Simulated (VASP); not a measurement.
A 63-atom supercell of MgO (rock salt) holds F on the O site with a neighbouring Mg vacancy in charge state +1. It is relaxed twice, once without spin polarisation (moment 0) and once spin-polarised with the total moment held at 2 μB. This charge state has two holes in the O 2p bands, which PBE tends to spread over too many atoms. These are PBE GGA, VASP's PBE PAW potentials (set 64) (plane waves; VASP 6.6.1) values and carry that method's errors. Run with PREC = Normal, LREAL = Auto, ISYM = 0, NELECT = 254.0, EDIFF = 1E-5, 400 eV cut-off, 1×1×1 Γ-centred mesh, Gaussian smearing of 0.050 eV, potentials Mg O F.

The cell is charged, with a uniform compensating background. The supercell is sampled at Γ alone, which is coarse: total energies, pressure and levels can be off, energies of defects by several tenths of an eV.

Which of the two runs lies lower, and by how much?

The state with 2 μB lies lower, by 0.05 eV. That is within the error of the method, and the smearing leaves levels partly filled. A singlet with the two holes' spins antiparallel was not tried, so this doesn't settle the ground state's spin.

The cell is a supercell with a defect, built from MgO (rock salt).
